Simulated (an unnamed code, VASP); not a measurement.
# Ni (Ni(100) film of 3 layers) in two plane-wave programs

Wanted: the spread between two codes on one cell, functional and k mesh. The cell is taken from a series of runs on this material, whose earlier steps may have relaxed, scaled, displaced or heated it; both programs get it as it stands.

Method: plane waves, with VASP 6.6.1 beside it; PBE, in the unnamed code.

### 1. The starting structure

The cell holds 3 atoms: 3 Ni. Cell: a = 2.420 Å, b = 2.420 Å, c = 30.840 Å, α = 90.0°, β = 90.0°, γ = 90.0°. It derives from Ni. Vacuum lies along c.

### 2. The unnamed code: zone-centre phonons, PBE

The unnamed code runs on its PAW soft_1 files.

Second derivatives magnify differences that forces hide, and they need a tight electronic threshold.

input.yaml reads:

```yaml
crystal:
  lattice:
    - [2.4198346145, 0.0, 0.0]
    - [0.0, 2.4198346145, 0.0]
    - [0.0, 0.0, 30.8399999296]
  atoms:
    - { symbol: Ni, position: [0.0, 0.0, 0.1780481476], spin: 0.84 }
    - { symbol: Ni, position: [0.5, 0.5, 0.2354085608], spin: 0.75 }
    - { symbol: Ni, position: [0.0, 0.0, 0.2927689741], spin: 0.84 }
  periodic: [true, true, false]
kpoints:
  mp_grid: { grid: [6, 6, 1] }
hamiltonian:
  xc: pbe
  pseudopotentials: { kind: paw, paw: { folder: soft_1 } }
scf:
  occupations: { method: gaussian, width: 0.15 }
output:
  eigenvalues: true
  populations: true
magnetization:
  spin_polarized: true
phonons:
  method: dfpt
  qmesh: [2, 2, 1]
  temperatures: { t_max: 1000, t_step: 50 }
  qpath:
    path: [[0.0, 0.0, 0.0], [0.0, 0.5, 0.0], [0.5, 0.5, 0.0], [0.0, 0.0, 0.0]]
    npoints: 10
```

The run is started by

```bash
$ dft run input.yaml --threads 8 --pin off --max-ram 20480MiB --backend cpu --events-out ev --progress --plain --runs-dir out
```

Numbers of over 12 decimals in the logs are rounded to 6 here.

The program printed:

```text
Warning: crystal.symmetry: narrowed to the stabiliser of the run's FFT grids — unitary ops 16 → 8. A phonons.method: dfpt run fills in the rows of the dynamical matrix that it does not solve by its symmetry operations, which is exact only for operations that map its FFT grids onto themselves: filled in by any other, the frequencies could depend on the order in which like atoms are typed, or, by more than the grids' own error, on where the crystal sits among the grids' points. Excluded: 8 operations. The run can therefore solve more perturbations, solve them on more k-points, or both, and cost more. [rest of the remark cut]
Engine: dft, aarch64-unknown-linux-gnu
Pseudopotentials: kind: paw
Pseudopotential: Ni, paw, valence charge 18, recommended cutoff 420 eV (normal), soft_1/Ni.paw
Functional definition: PBE
  parameter kappa = 0.804
  parameter beta = 0.066725
  exchange = pbe_x(kappa = kappa, mu = beta*pi^2/3)
  correlation = pbe_c(beta = beta)
Crystal: 3 atoms, lattice volume = 180.587 Å³
Basis set: ecut = 420 eV, 3447 PW (Γ), exchange–correlation on 36×36×432 points (8 copies of the dense FFT grid, shifted against one another)
Bands: 34, of which v1, the nominal top of the filled ones, is band 27 counted from 1 (26 counted from 0)
Symmetry: 16 space group operations
Space group: P4/mmm (ITA 123), of the structure as read, at distance tolerance 5.7e-5 Å
Magnetic group: BNS 123.339 (UNI 999), of the structure as read, at distance tolerance 5.7e-5 Å
k-points: 10 of 36
Non-local potential: Ni, projectors of the file, l = 0: 3, l = 1: 2, l = 2: 3, l = 3: 1
PAW form: soft (Blöchl's): semilocal exchange-correlation on the pseudo side does not see the compensation charge
PAW one-centre angular grid: Ni, 590 points (default); XC on 64 Gauss nodes
Initial density: superposition of atomic densities (neutral atoms: chi_scale 0, normalization atom)
Starting moments: Σ|m| = 2.43 μB on 3 of 3 sites
Initial wavefunctions: pseudopotential atomic-orbital guess
Functional: x = pbe(κ = 0.804, μ = 0.219515), c = pbe(β = 0.066725)
SCF 1 converged in 15 iterations: F = -17517.507153 eV  dr2 = 1.06e-9
  greatest PAW one-centre occupation: 1.001 electrons in one spin orbital (limit 2), on the Ni atom at site 2 (counted from 0), in its partial waves of l = 1
a single point of the input's cell can leave the moments in the input for a lower state (scf.lower_state_search): this run first made a single point of its cell. This run's own SCFs start from the density of the state that the single point found, with the moments in the input. The single point stayed on the moments in the input.
k-points: 10 of 36 (irreducible under 8 space group operations)
Initial density: read from a saved state, or passed on in memory by an earlier SCF of this step, an earlier step, the calling program or the single point that the run made first
Starting moments: Σ|m| = 2.43 μB on 3 of 3 sites; this step starts from the density that it was given
iter 1 solved again at ethr=1.29e-6 eV; its pass at ethr=3.10e-3 eV (dr2=6.96e-4 eV) is discarded
SCF iter   1: F=—  HF=-17517.507092 eV  |F-HF|=—  |Δ(HF+E_count)|=         —  Δρ=9.15e-7 (↑9.15e-7 ↓6.15e-7)  dr2=4.62e-9  dr2_m=1.46e-10  M=1.932 μB ∫|m|=2.240 μB  β_m=0.65  ethr=1.29e-6  ⟨swp⟩=4.5  Hψ=7001  notcnv=0
eigensolver tolerance schedule: the retry pair's looser diagonalisation over-reported the residual by 150439.89 of it (diagonalisation noise at an unbounded share of the residual, at the tolerance the schedule requests for it); recorded, not acted on — ethr = c·dr2/N_el stays at c = 1.0e-1
preconditioner: auto → LDOS  [metal: Δε(μ)=0.032 eV  Ē_g=6.964 eV  σ=0.150 eV  W_gap=0.12  n_scr=14 (ndim 8)  ℏωp=15.1 eV  f_vac=0.768  D(μ)=4.75/eV (n_scr^D=20)]
spin=Collinear: LDOS preconditioning applied to the charge; magnetization (m = ρ↑ − ρ↓) channel mixes plain (no charge-response kernel on spin).
SCF iter   2: F=—  HF=-17517.507153 eV  |F-HF|=—  |Δ(HF+E_count)|=   6.14e-5  Δρ=2.13e-6 (↑2.13e-6 ↓1.70e-6)  dr2=1.53e-8  dr2_m=1.36e-10  M=1.932 μB ∫|m|=2.240 μB  β_m=0.30  ethr=8.56e-12  ⟨swp⟩=7.0  Hψ=3020  notcnv=0
SCF iter   3: F=—  HF=-17517.507153 eV  |F-HF|=—  |Δ(HF+E_count)|=   2.43e-9  Δρ=5.96e-7 (↑5.96e-7 ↓3.58e-7)  dr2=1.06e-9  dr2_m=5.32e-11  M=1.932 μB ∫|m|=2.240 μB  β_m=0.32  ethr=8.56e-12  ⟨swp⟩=2.8  Hψ=1302  notcnv=0
SCF iter   4: F=—  HF=-17517.507153 eV  |F-HF|=—  |Δ(HF+E_count)|=  8.88e-10  Δρ=2.45e-7 (↑2.45e-7 ↓1.33e-7)  dr2=1.86e-10  dr2_m=1.79e-11  M=1.932 μB ∫|m|=2.240 μB  β_m=0.66  ethr=1.97e-12  ⟨swp⟩=3.5  Hψ=1478  notcnv=0
SCF iter   5: F=—  HF=-17517.507153 eV  |F-HF|=—  |Δ(HF+E_count)|=  4.00e-10  Δρ=1.18e-7 (↑6.84e-8 ↓1.18e-7)  dr2=4.64e-11  dr2_m=4.60e-12  M=1.932 μB ∫|m|=2.240 μB  β_m=0.57  ethr=1.00e-12  ⟨swp⟩=2.5  Hψ=1270  notcnv=0
SCF iter   6: F=—  HF=-17517.507153 eV  |F-HF|=—  |Δ(HF+E_count)|=  4.37e-11  Δρ=7.28e-8 (↑7.28e-8 ↓5.13e-8)  dr2=2.96e-11  dr2_m=2.56e-12  M=1.932 μB ∫|m|=2.240 μB  β_m=0.55  ethr=1.00e-12  ⟨swp⟩=1.8  Hψ=831  notcnv=0
SCF iter   7: F=—  HF=-17517.507153 eV  |F-HF|=—  |Δ(HF+E_count)|=  3.64e-11  Δρ=7.44e-8 (↑7.44e-8 ↓4.39e-8)  dr2=2.46e-11  dr2_m=1.14e-12  M=1.932 μB ∫|m|=2.240 μB  β_m=0.53  ethr=1.00e-12  ⟨swp⟩=1.7  Hψ=815  notcnv=0
SCF iter   8: F=—  HF=-17517.507153 eV  |F-HF|=—  |Δ(HF+E_count)|=  7.46e-10  Δρ=5.01e-8 (↑5.01e-8 ↓3.47e-8)  dr2=1.08e-11  dr2_m=2.35e-13  M=1.932 μB ∫|m|=2.240 μB  β_m=0.77  ethr=1.00e-12  ⟨swp⟩=1.4  Hψ=727  notcnv=0
SCF iter   9: F=—  HF=-17517.507153 eV  |F-HF|=—  |Δ(HF+E_count)|=  7.86e-10  Δρ=1.05e-8 (↑1.05e-8 ↓7.52e-9)  dr2=4.56e-13  dr2_m=8.59e-14  M=1.932 μB ∫|m|=2.240 μB  β_m=0.64  ethr=1.00e-12  ⟨swp⟩=1.5  Hψ=787  notcnv=0
SCF iter  10: F=-17517.507153 eV  HF=-17517.507153 eV  |F-HF|=8.37e-11  |Δ(HF+E_count)|=  2.55e-11  Δρ=3.76e-8 (↑2.88e-8 ↓3.76e-8)  dr2=3.86e-12  dr2_m=1.70e-13  M=1.932 μB ∫|m|=2.240 μB  ethr=1.00e-12  ⟨swp⟩=13.2  Hψ=4667  notcnv=0
SCF 2 converged in 10 iterations: F = -17517.507153 eV  dr2 = 3.86e-12
phonons: the bands overlap, so this run is a metal and interpolates without the dipole-dipole term. If the crystal is really an insulator or semiconductor, its LO-TO splitting is missing
NSCF: frozen V_eff on 10 k-points
WARN: eigensolver did not converge (σ=↑ k=5): 1 band(s) unlocked after 2 eigensolves, warm-restarted (20 sweeps on the last) at ethr=2.63e-12 eV (storage-precision floor; scheduled 1.00e-12 eV) (lowest unlocked band 33, counted from 0; max residual 5.72e-5 eV among the unlocked bands, 5.72e-5 eV over every band; other slots of this pass that fall short are told together in one closing line; warning suppressed until the next SCF loop or pass starts)
WARN: eigensolver did not converge in 9 slots of this pass, the one above among them; of largest residual over every band (σ=↓ k=9): 1 band(s) unlocked (lowest unlocked band 33, counted from 0; max residual 9.85e-4 eV among the unlocked bands, 9.85e-4 eV over every band); of lowest unlocked band (σ=↑ k=5): band 33
NSCF: frozen V_eff on 16 k-points
DFPT response loops at q = (0, 0, 0) (fractional): preconditioner auto → none (partly filled bands, converged f_vac=0.768); β = 0.30; Anderson in place of MSR1
NSCF: frozen V_eff on 32 k-points
DFPT response loops at q = (0, -0.5, 0) (fractional): mixed as the last ones told, above
NSCF: frozen V_eff on 32 k-points
DFPT response loops at q = (-0.5, -0.5, 0) (fractional): mixed as the last ones told, above
SCF converged after 10 iterations
Magnetization: 1.9324 μB (27.9662 up, 26.0338 down)
Absolute magnetization: 2.2432 μB (∫|ρ↑−ρ↓|, with the PAW one-centre terms)
Spin contamination: 0.0255 ħ² per cell (⟨S²⟩ above its minimum at these occupations)
Per-site moments (μB) at R_I (Å): [(0.699146, 0.998182), (0.673053, 0.998182), (0.699146, 0.998182)]
Free energy (F): -17517.507153 eV
Harris-Foulkes:  -17517.507153 eV  (|F-HF|=8.37e-11)
Internal energy: -17517.453691 eV  (E = F + TS)
E sigma→0 (E₀):  -17517.480422 eV
Entropy (-TS):   -0.053462 eV (-17.821 meV/atom)
Fermi energy:    -4.967110 eV
--- Per-component energies (eV) ---
  E_band       = -2090.529302
  E_kinetic    = 1017.116236
  E_local      = -278925.033718  (includes V_loc(G=0)·N_el)
  E_nonlocal   = -348.029667
  E_hartree    = 139202.121003
  E_xc         = -335.946529
  E_vxc        = -433.198274  (∫ρ·V_xc dr)
  E_paw        = -4974.928537  (= ΣΔE_a)
  E_vpaw       = -1805.628653  (= ΣTr[D̂ρ^β])
  E_aug_tail   = 0.003073  (compensation charges beyond the density's cutoff)
  E_ewald      = 126847.244448
  E_smearing   = -0.053462  (= −TS)
  E_closure    = 0.000000  (closes the sum)
  Σ components = -17517.507153   (vs F -17517.507153, Δ=0.00e0)
--- Band table (eV; the first three rows and the last of 20) ---
  k-point 0 ↑: bands = [... 23 lower, -6.0828, -5.9926, -5.5722, -5.5628, -5.4978, -5.4978, -5.4367, -3.6652, ... 3 higher]
  k-point 1 ↑: bands = [... 23 lower, -6.3164, -6.0973, -5.8907, -5.8418, -5.5995, -5.4391, -4.4611, -2.2381, ... 3 higher]
  k-point 2 ↑: bands = [... 23 lower, -6.2212, -6.0293, -5.7251, -5.6267, -5.5925, -5.5650, -2.7196, 0.2328, ... 3 higher]
  k-point 9 ↓: bands = [... 23 lower, -4.8687, -4.4747, -4.1759, -4.1755, -0.6544, -0.6544, 2.7110, 2.7110, ... 3 higher]
  ° read free of the cell's end (the report's vacuum.weakly_bound_levels)
--- Phonons (Γ-DFPT): 6 representative perturbations + reference (Σ response iterations 75) ---
  ASR residual: 1.168e-4 → 0.000e0 eV/Å²; symmetrization residual: 1.329e-6 eV/Å²
  The last average, over the group as it would stand without the narrowing to the FFT grids, took up to 2.132e-7 eV/Å² of the zone centre's force constants
  ASR residual per site (eV/Å²): 5.54e-5 1.17e-4 5.58e-5
  Γ frequencies (cm⁻¹): 0.00 0.00 0.00 111.59 111.59 168.50 192.23 192.23 254.46
--- Phonons (arbitrary-q DFPT): 3 irreducible q on the 2×2×1 mesh ---
  q = [0.0000, 0.0000, 0.0000] (star 1, of the zone-centre solve; hermiticity 2.85e-7, symmetrization 1.34e-11, taken by the last average 2.29e-8): -0.00 -0.00 0.00 111.59 111.59 168.50 192.23 192.23 254.46
  q = [0.0000, -0.5000, 0.0000] (star 2, 9 solved perturbations in 144 linear systems a pass and spin channel, the states on 16 of 36 k-point pairs; hermiticity 3.74e-7, symmetrization 9.41e-14, taken by the last average 1.21e-8): 82.98 88.55 140.60 142.59 156.82 168.41 242.37 273.35 307.73
  q = [-0.5000, -0.5000, 0.0000] (star 1, 6 solved perturbations in 78 linear systems a pass and spin channel, the states on 16 of 36 k-point pairs; hermiticity 2.80e-7, symmetrization 4.25e-10, taken by the last average 3.00e-8): 176.34 182.72 197.74 221.84 221.84 230.60 230.60 282.51 282.51
  sum rule: each row above includes the acoustic sum rule's correction from the zone centre's row sums; it moved no ω² by more than (0.74 cm⁻¹)²
  mesh force constants: q→R imaginary residual 1.02e-17; ASR residual 1.168e-4 → 0.000e0 eV/Å²; symmetrization residual 3.553e-15 eV/Å²
  interpolated dispersion: 31 rows × 9 modes
  density of states and harmonic sums: on the 26×26×1 q-mesh, interpolated from the force constants of a 2×2×1 supercell (no non-analytic term)
  largest difference from the sums on the solved wave vectors: F 1.30e-1 eV, S 1.95e-4 and C_V 6.42e-5 eV/K
  zero-point energy: 0.101439 eV/cell   skipped modes (ω ≤ 0): 3   left out of the sums: 4.93e-4 of the cell's modes: C_V's classical limit lies that fraction below 3 k_B per atom; for a crystal, a wire or a layer, F and S can be off by more, and a phonons.interpolated_qmesh denser along its periods is the remedy for the sampling
--- Löwdin populations: 3 sites ---
  site symbol       q [e]    m [muB]
     0     Ni     17.8096     0.6844
     1     Ni     17.7661     0.6567
     2     Ni     17.8096     0.6844
  spilling = 0.011385 (of n_electrons = 54.000000)
```

The job ended after 3.9 min (8 threads of Arm Neoverse N1, shared host; peak memory 2.4 GiB).

The column dr2 measures how far the density is from self-consistency, as an energy; F and HF (Harris–Foulkes) agree once it is small.

(Continued in part 2 of 2.)

[Lines on the potential files, build, host, timing and source positions are cut from VASP's logs without a mark.]

[Logs are printed without paths, hosts, clocks, repeated set-up lines and the standing remarks that a program may print on its own settings, such as how far it seeks lower states.]

[Hosts, paths, dates, database ids (printed as entryN), source tags and the programs' standing remarks are cut or masked in the printed files.]

[VASP runs that did not converge can be left out without a line of their own.]
